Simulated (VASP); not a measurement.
VASP ran on this input.

### INCAR
```
ALGO = Normal
EDIFF = 1E-6
ENCUT = 300
GGA = PS
GGA_COMPAT = .FALSE.
ISIF = 2
ISMEAR = -1
LASPH = .TRUE.
LCHARG = .FALSE.
LMAXMIX = 6
LNONCOLLINEAR = .TRUE.
LORBIT = 11
LREAL = .FALSE.
LSORBIT = .TRUE.
LWAVE = .FALSE.
MAGMOM = 21*0.0
NELM = 100
PREC = Accurate
SIGMA = 0.02
SYSTEM = Al2HgTe4
```

File POSCAR:
```
Al2HgTe4
1
   -3.0475070000     3.0475070000     5.8280080000
    3.0475070000    -3.0475070000     5.8280080000
    3.0475070000     3.0475070000    -5.8280080000
Al Hg Te
2 1 4
Direct
  0.2500000000   0.7500000000   0.5000000000
  0.5000000000   0.5000000000   0.0000000000
  0.0000000000   0.0000000000   0.0000000000
  0.8641800000   0.3948700000   0.9847700000
  0.6051300000   0.5899000000   0.4693100000
  0.4101000000   0.8794100000   0.0152300000
  0.1205900000   0.1358200000   0.5306900000
```

KPOINTS:
```
Automatic mesh
0
Gamma
3 3 3
0 0 0
```

POTCAR, in this order: Al Hg Te (PBE.64 set). Program: vasp_ncl.

Question: Translate this PBEsol+SOC calculation to the unnamed code.

Answer: One equivalent input (not run):
Unnamed-code input:
```yaml
crystal:
  lattice:
    - [-3.0475070, 3.0475070, 5.8280080]
    - [3.0475070, -3.0475070, 5.8280080]
    - [3.0475070, 3.0475070, -5.8280080]
  atoms:
    - { symbol: Al, position: [0.2500000, 0.7500000, 0.5000000] }
    - { symbol: Al, position: [0.5000000, 0.5000000, 0.0000000] }
    - { symbol: Hg, position: [0.0000000, 0.0000000, 0.0000000] }
    - { symbol: Te, position: [0.8641800, 0.3948700, 0.9847700] }
    - { symbol: Te, position: [0.6051300, 0.5899000, 0.4693100] }
    - { symbol: Te, position: [0.4101000, 0.8794100, 0.0152300] }
    - { symbol: Te, position: [0.1205900, 0.1358200, 0.5306900] }
kpoints:
  mp_grid: { grid: [3, 3, 3] }
hamiltonian:
  xc: pbesol
  pseudopotentials: { kind: paw }
magnetization: { noncollinear: true, spin_orbit: true }
scf:
  occupations: { method: fermi_dirac, width: 0.02 }
  max_iter: 100
output: { forces: true, stress: true, eigenvalues: true }
```
The two are equivalent in intent, not identical: each code has its own PAW files, so the cut-off isn't converted (ENCUT is set for VASP's; basis.ecutwfc is left out, and the unnamed code then takes the one that its files recommend); the unnamed code stops its SCF on the density residual and VASP on the energy change (EDIFF).

The structure comes from a computed database's Al2HgTe4 entry (I-4); how it stands against other phases isn't given here. The cell was not relaxed at this level. The k-mesh is coarse (spacing up to 0.49 per Å, 2π included), so the numbers may not be converged in it. The run is one of a series of settings (GGA_COMPAT = .FALSE., LNONCOLLINEAR = .TRUE., LSORBIT = .TRUE., MAGMOM = 0.0 0.0 0.0 0.0 0.0 0.0 0.0 0.0 0.0 0.0 0.0 0.0 0.0 0.0 0.0 0.0 0.0 0.0 0.0 0.0 0.0, program vasp_ncl against the base run), some of them coarse on purpose.
